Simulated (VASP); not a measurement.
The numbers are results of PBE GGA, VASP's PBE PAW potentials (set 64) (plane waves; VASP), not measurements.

A VASP calculation is set up with these files.

POSCAR:
```
In31P32
1.0
 11.9995217332   0.0000000000   0.0000000000
  0.0000000000  11.9995217332   0.0000000000
  0.0000000000   0.0000000000  11.9995217332
In P
31 32
Cart
  5.9988400257   0.0070209346   0.0017027081
  8.9923648379   3.0033745608  11.9963612248
  8.9930804474  11.9929694736   3.0100190764
  0.0018363024   0.0042498694   0.0052889164
  3.0038829386   3.0073212695   0.0038454855
  6.0013477242   6.0016718768   0.0002969810
  8.9957463223   8.9928988094   0.0051747529
  3.0066942837   0.0056163245   3.0070571313
  6.0212166774   3.0415563586   3.0411238683
  8.9580754090   5.9783229339   3.0409559013
  6.0049482850   0.0001913732   6.0055319094
  8.9609947330   3.0427651328   5.9785457254
  8.9937168936   0.0049221786   8.9955730732
  0.0001051578   5.9980030003   0.0064894589
  3.0064385295   8.9991041689  11.9933707928
  0.0053560825   3.0068462193   3.0064942205
  3.0374706295   6.0220878235   3.0386179097
  5.9795087038   8.9637739267   3.0355634195
 11.9992964218   0.0078583836   5.9994188106
  3.0395574783   3.0395634888   6.0215454679
  8.9619543888   8.9616477182   6.0207769526
  3.0099715439  11.9926431106   8.9926113993
  5.9812179997   3.0414794909   8.9647742560
  8.9627645065   6.0207395464   8.9647256627
 11.9961034318   8.9951542143   3.0070616563
  0.0001204884   6.0018042772   6.0035711983
  3.0364599061   8.9631765497   5.9783313263
 11.9932552518   3.0058235600   8.9957273331
  3.0363577014   5.9795236264   8.9646782730
  6.0204886520   8.9600762920   8.9659487632
  0.0055697604   8.9931995558   8.9938645861
  7.5051028767   1.5071461178   1.5111845641
 10.4898749210   4.4919738387   1.5087173820
 10.4913290483   1.5104644128   4.4948428919
  1.5035307411   1.5035073085   1.5035357929
  4.5020767448   4.5022927926   1.5095936039
  7.4982020514   7.4990843078   1.5101304541
 10.4991796502  10.5006973089   1.5023914598
  4.5036153691   1.5083065844   4.5054471429
  7.4220789250   4.5778892696   4.5798119085
 10.4911466015   7.4984342397   4.5040597690
  7.5002715789   1.5126666106   7.4999174646
 10.4912344512   4.5035001737   7.4977140056
 10.4987155483   1.4997821326  10.5019390662
  1.5078348832   7.5090954272   1.5057438129
  4.4942531323  10.4964570271   1.5065584305
  1.5085738329   4.5030322931   4.5038937340
  4.5749634790   7.4268294061   4.5743390971
  7.4971347203  10.4904375774   4.5045351792
  1.5087742789   1.5077599222   7.5070248029
  4.5752684120   4.5767168323   7.4289717827
  7.4267440247   7.4265098144   7.4289842118
 10.4940151184  10.4948682364   7.5049083933
  4.4940652845   1.5094385317  10.4912637625
  7.5002918317   4.5030003888  10.4931934104
 10.4942217430   7.5038308039  10.4933204133
  1.5062885072  10.4968921069   4.4959343000
  1.5113923142   7.4998177906   7.4964516020
  4.5048511746  10.4887955400   7.4973616577
  1.5038392476   4.4940888744  10.4925609120
  4.5014279811   7.4973427044  10.4928960694
  7.5044269977  10.4937717585  10.4954902412
  1.4984929771  10.5030594807  10.4992095386
```

INCAR:
```
SYSTEM = In31P32
PREC = Normal
ENCUT = 400
EDIFF = 1E-6
NELM = 100
ALGO = Fast
LREAL = Auto
LASPH = .TRUE.
ISMEAR = 0
SIGMA = 0.05
GGA = PE
LMAXMIX = 4
LWAVE = .TRUE.
LCHARG = .FALSE.
NELMIN = 4
ISYM = 0
NELECT = 251.0
ISPIN = 2
NUPDOWN = 1
MAGMOM = 63*0.0159
LORBIT = 11
LHYPERFINE = .TRUE.
```

**KPOINTS**
```
kpoints
0
Gamma
 1 1 1
0 0 0
```

POTCAR, in this order: In P (PBE.64 set). Program: vasp_gam. Read from the step before: WAVECAR.

What VASP printed:

### OUTCAR
```
 ion  position               nearest neighbor table
   1  0.500  0.001  0.000-  32 2.61  54 2.61  46 2.61  62 2.61
   2  0.749  0.250  1.000-  55 2.60  32 2.60  33 2.60  44 2.60
   3  0.749  0.999  0.251-  49 2.59  34 2.60  32 2.60  38 2.60
   4  0.000  0.000  0.000-  35 2.60  44 2.60  38 2.60  63 2.60
   5  0.250  0.251  0.000-  60 2.60  36 2.60  54 2.60  35 2.60
   6  0.500  0.500  0.000-  61 2.60  37 2.60  55 2.60  36 2.60
   7  0.750  0.749  0.000-  37 2.60  56 2.60  62 2.60  38 2.60
   8  0.251  0.000  0.251-  46 2.60  57 2.60  39 2.60  35 2.60
   9  0.502  0.253  0.253-  40 2.59  36 2.61  39 2.61  32 2.63
  10  0.747  0.498  0.253-  40 2.59  37 2.61  41 2.61  33 2.63
  11  0.500  0.000  0.500-  42 2.60  49 2.60  59 2.60  39 2.60
  12  0.747  0.254  0.498-  40 2.58  43 2.60  42 2.61  34 2.63
  13  0.750  0.000  0.750-  42 2.60  62 2.60  53 2.60  44 2.60
  14  0.000  0.500  0.001-  33 2.61  45 2.61  60 2.61  56 2.61
  15  0.251  0.750  0.999-  61 2.60  46 2.60  45 2.60  63 2.60
  16  0.000  0.251  0.251-  47 2.60  33 2.60  34 2.60  35 2.60
  17  0.253  0.502  0.253-  48 2.59  47 2.61  36 2.61  45 2.63
  18  0.498  0.747  0.253-  48 2.59  37 2.60  49 2.61  46 2.63
  19  1.000  0.001  0.500-  34 2.61  50 2.61  57 2.61  53 2.61
  20  0.253  0.253  0.502-  51 2.59  39 2.61  47 2.61  50 2.63
  21  0.747  0.747  0.502-  52 2.59  41 2.60  49 2.60  53 2.63
  22  0.251  0.999  0.749-  59 2.59  54 2.60  50 2.60  63 2.60
  23  0.498  0.253  0.747-  51 2.59  55 2.60  42 2.61  54 2.62
  24  0.747  0.502  0.747-  52 2.59  55 2.60  43 2.61  56 2.62
  25  1.000  0.750  0.251-  41 2.60  45 2.60  57 2.60  38 2.60
  26  0.000  0.500  0.500-  43 2.60  58 2.60  41 2.60  47 2.60
  27  0.253  0.747  0.498-  48 2.59  58 2.60  59 2.61  57 2.63
  28  0.999  0.250  0.750-  60 2.60  43 2.60  50 2.60  44 2.60
  29  0.253  0.498  0.747-  51 2.59  61 2.60  58 2.61  60 2.62
  30  0.502  0.747  0.747-  52 2.59  61 2.60  59 2.61  62 2.63
  31  0.000  0.749  0.750-  58 2.60  56 2.60  53 2.60  63 2.60
  32  0.625  0.126  0.126-   2 2.60   3 2.60   1 2.61   9 2.63
  33  0.874  0.374  0.126-  16 2.60   2 2.60  14 2.61  10 2.63
  34  0.874  0.126  0.375-  16 2.60   3 2.60  19 2.61  12 2.63
  35  0.125  0.125  0.125-   4 2.60   5 2.60  16 2.60   8 2.60
  36  0.375  0.375  0.126-   5 2.60   6 2.60   9 2.61  17 2.61
  37  0.625  0.625  0.126-   7 2.60   6 2.60  18 2.60  10 2.61
  38  0.875  0.875  0.125-   4 2.60   3 2.60  25 2.60   7 2.60
  39  0.375  0.126  0.375-   8 2.60  11 2.60  20 2.61   9 2.61
...
```

OSZICAR:
```
       N       E                     dE             d eps       ncg     rms          rms(c)
DAV:   1    -0.263488215840E+03   -0.26349E+03   -0.21625E-04   792   0.309E-02    0.204E-02
RMM:   2    -0.263488190880E+03    0.24960E-04   -0.94696E-05   689   0.125E-02    0.138E-02
RMM:   3    -0.263488184137E+03    0.67430E-05   -0.24272E-05   709   0.699E-03    0.412E-03
RMM:   4    -0.263488183782E+03    0.35453E-06   -0.15417E-05   686   0.435E-03    0.314E-03
RMM:   5    -0.263488183919E+03   -0.13667E-06   -0.19035E-06   509   0.221E-03
   1 F= -.26348818E+03 E0= -.26346890E+03  d E =-.385628E-01  mag=     1.0000
```

### OUTCAR
```
------------------------ aborting loop because EDIFF is reached ----------------------------------------
  FORCE on cell =-STRESS in cart. coord.  units (eV):
  Direction    XX          YY          ZZ          XY          YZ          ZX
  --------------------------------------------------------------------------------------
  Total      -21.3640753    -21.3303144    -21.2830074      0.0024952     -0.0427190     -0.0001105
  in kB      -19.8108392    -19.7795328    -19.7356652      0.0023138     -0.0396132     -0.0001024
  external PRESSURE =     -19.7753457 kB  Pullay stress =       0.0000000 kB
  volume of cell :     1727.79
      direct lattice vectors                 reciprocal lattice vectors
    11.999521733  0.000000000  0.000000000     0.083336655  0.000000000  0.000000000
     0.000000000 11.999521733  0.000000000     0.000000000  0.083336655  0.000000000
     0.000000000  0.000000000 11.999521733     0.000000000  0.000000000  0.083336655
 POSITION                                       TOTAL-FORCE (eV/Angst)
 -----------------------------------------------------------------------------------
      5.99884      0.00702      0.00170         0.002466     -0.002843     -0.002538
      8.99236      3.00337     11.99636        -0.007201      0.004196     -0.004432
      8.99308     11.99297      3.01002        -0.000387      0.000311      0.003194
      0.00184      0.00425      0.00529        -0.001974     -0.000636      0.006241
      3.00388      3.00732      0.00385         0.020614      0.010356      0.007902
      6.00135      6.00167      0.00030        -0.001883     -0.004139      0.014037
      8.99575      8.99290      0.00517        -0.007157      0.003687      0.004336
      3.00669      0.00562      3.00706         0.011381      0.009770      0.015139
      6.02122      3.04156      3.04112        -0.000617     -0.001358      0.013641
      8.95808      5.97832      3.04096         0.004267     -0.005974      0.011686
      6.00495      0.00019      6.00553        -0.011388      0.011075     -0.005510
      8.96099      3.04277      5.97855        -0.007918     -0.000128     -0.007440
      8.99372      0.00492      8.99557        -0.010669      0.004390     -0.012895
      0.00011      5.99800      0.00649        -0.005726      0.001261      0.002873
      3.00644      8.99910     11.99337        -0.000351     -0.006566     -0.010830
      0.00536      3.00685      3.00649         0.005559      0.009384      0.012216
      3.03747      6.02209      3.03862         0.012382      0.001616      0.010621
      5.97951      8.96377      3.03556        -0.005326     -0.009332      0.020474
     11.99930      0.00786      5.99942        -0.003389     -0.007529      0.007754
      3.03956      3.03956      6.02155         0.017418      0.014380      0.001688
      8.96195      8.96165      6.02078        -0.006802     -0.009549      0.008313
      3.00997     11.99264      8.99261        -0.003243     -0.004153     -0.005788
      5.98122      3.04148      8.96477        -0.010536     -0.001290     -0.020681
      8.96276      6.02074      8.96473        -0.008740     -0.005231     -0.019961
     11.99610      8.99515      3.00706        -0.015363     -0.005220      0.011150
      0.00012      6.00180      6.00357         0.004730      0.004727     -0.003679
      3.03646      8.96318      5.97833         0.027146     -0.003858     -0.008940
     11.99326      3.00582      8.99573        -0.014739     -0.004105     -0.023549
      3.03636      5.97952      8.96468         0.010331      0.007703     -0.015060
      6.02049      8.96008      8.96595         0.002684     -0.004861     -0.013623
      0.00557      8.99320      8.99386         0.005292      0.008955     -0.010084
      7.50510      1.50715      1.51118        -0.010483     -0.000157     -0.004373
     10.48987      4.49197      1.50872         0.008853      0.022493      0.000698
     10.49133      1.51046      4.49484        -0.000016     -0.009006      0.004202
      1.50353      1.50351      1.50354        -0.006259     -0.004355     -0.004716
      4.50208      4.50229      1.50959        -0.003395      0.005014     -0.012455
      7.49820      7.49908      1.51013         0.008239     -0.000937     -0.007683
     10.49918     10.50070      1.50239         0.011995      0.009226     -0.003498
      4.50362      1.50831      4.50545         0.007755     -0.004565     -0.002091
      7.42208      4.57789      4.57981        -0.015853      0.015055     -0.004914
     10.49115      7.49843      4.50406         0.000702     -0.007363     -0.015864
      7.50027      1.51267      7.49992         0.005213     -0.007500      0.008070
     10.49123      4.50350      7.49771        -0.001558     -0.005523      0.013657
     10.49872      1.49978     10.50194         0.011897     -0.009420      0.013347
      1.50783      7.50910      1.50574         0.000693     -0.020234      0.003016
      4.49425     10.49646      1.50656         0.009788     -0.001032     -0.001938
      1.50857      4.50303      4.50389        -0.002767      0.006377     -0.003628
      4.57496      7.42683      4.57434         0.008590     -0.005075      0.001553
      7.49713     10.49044      4.50454        -0.001464     -0.002480     -0.005856
      1.50877      1.50776      7.50702        -0.005358      0.003817     -0.002159
      4.57527      4.57672      7.42897         0.002232      0.004576     -0.017171
      7.42674      7.42651      7.42898        -0.007751     -0.015354     -0.013415
     10.49402     10.49487      7.50491        -0.002208     -0.000487     -0.004661
      4.49407      1.50944     10.49126         0.007449     -0.005578      0.006919
      7.50029      4.50300     10.49319         0.001975      0.002120     -0.000199
     10.49422      7.50383     10.49332         0.010040     -0.007342      0.008966
      1.50629     10.49689      4.49593        -0.000755     -0.005583      0.003336
      1.51139      7.49982      7.49645        -0.012284     -0.003666      0.017348
      4.50485     10.48880      7.49736        -0.003474     -0.002251      0.010730
      1.50384      4.49409     10.49256        -0.000940      0.015949      0.011641
      4.50143      7.49734     10.49290        -0.007301      0.000735     -0.000540
      7.50443     10.49377     10.49549        -0.006768     -0.001265      0.007292
      1.49849     10.50306     10.49921        -0.007647      0.018767      0.008131
 -----------------------------------------------------------------------------------
    total drift:                                0.032766      0.083283      0.120795
  FREE ENERGIE OF THE ION-ELECTRON SYSTEM (eV)
  ---------------------------------------------------
  free  energy   TOTEN  =      -263.4881839189 eV

  energy  without entropy=     -263.4496211265  energy(sigma->0) =     -263.46890252

 total charge

# of ion       s       p       d       tot
------------------------------------------
    1        1.169   1.328   0.198   2.695
    2        1.162   1.354   0.208   2.724
    3        1.162   1.352   0.208   2.722
    4        1.161   1.351   0.208   2.719
    5        1.162   1.352   0.208   2.722
    6        1.159   1.351   0.209   2.719
    7        1.162   1.350   0.208   2.720
    8        1.162   1.353   0.208   2.723
    9        1.165   1.336   0.201   2.702
   10        1.165   1.335   0.201   2.701
   11        1.159   1.352   0.209   2.719
   12        1.165   1.338   0.202   2.705
   13        1.162   1.351   0.208   2.721
   14        1.169   1.326   0.198   2.694
   15        1.162   1.352   0.208   2.721
   16        1.162   1.353   0.208   2.723
   17        1.165   1.335   0.201   2.701
   18        1.165   1.336   0.202   2.702
   19        1.169   1.328   0.198   2.696
   20        1.165   1.335   0.201   2.702
   21        1.165   1.337   0.202   2.704
...
```
(Selected blocks of OUTCAR.)

**OUTCAR**
```
 val. band max:        2.8230657981   @ k =   0.0000   0.0000   0.0000

 cond. band min:       3.1422117717   @ k =   0.0000   0.0000   0.0000


 Fermi energy:         3.1274689125

 spin component 1

 k-point     1 :       0.0000    0.0000    0.0000
  band No.  band energies     occupation
      1      -7.9281      1.00000
      2      -7.2221      1.00000
      3      -7.2219      1.00000
      4      -7.2196      1.00000
      5      -7.2180      1.00000
      6      -7.2165      1.00000
      7      -7.1312      1.00000
      8      -6.7097      1.00000
      9      -6.7082      1.00000
     10      -6.7077      1.00000
     11      -6.6884      1.00000
     12      -6.6873      1.00000
     13      -6.6862      1.00000
     14      -6.6854      1.00000
     15      -6.6851      1.00000
     16      -6.6823      1.00000
     17      -6.6817      1.00000
     18      -6.6803      1.00000
     19      -6.6792      1.00000
     20      -6.5340      1.00000
     21      -6.5320      1.00000
     22      -6.5297      1.00000
     23      -6.2340      1.00000
     24      -6.0993      1.00000
     25      -6.0987      1.00000
     26      -6.0968      1.00000
     27      -6.0284      1.00000
     28      -6.0260      1.00000
     29      -6.0246      1.00000
     30      -5.9187      1.00000
     31      -5.9176      1.00000
     32      -5.9156      1.00000
     33      -2.3360      1.00000
     34      -2.3348      1.00000
     35      -2.3340      1.00000
     36      -2.2230      1.00000
     37      -2.2186      1.00000
     38      -2.2169      1.00000
     39      -2.2164      1.00000
     40      -2.1797      1.00000
     41      -2.1783      1.00000
     42      -2.1777      1.00000
     43      -2.1667      1.00000
     44      -2.1657      1.00000
     45      -1.8877      1.00000
     46      -1.4650      1.00000
     47      -1.4646      1.00000
     48      -1.4532      1.00000
     49      -1.4531      1.00000
...
```

The cell is charged, with a uniform compensating background.  The supercell is sampled at Γ alone, which is coarse: total energies, pressure and levels can be off, energies of defects by several tenths of an eV. Unless said otherwise, spin-orbit coupling is left out, though it shifts the bands of the heavy elements here.

The cell is a supercell with a defect, built from InP (zinc blende): vac_In, charge +2. The four P atoms around the vacancy stay nearly tetrahedral, and smearing spreads one electron over near-degenerate defect levels just above the Fermi energy. The printed "val. band max" and "cond. band min" therefore don't bound a true gap, and a Jahn–Teller distorted state with whole occupations may lie lower.
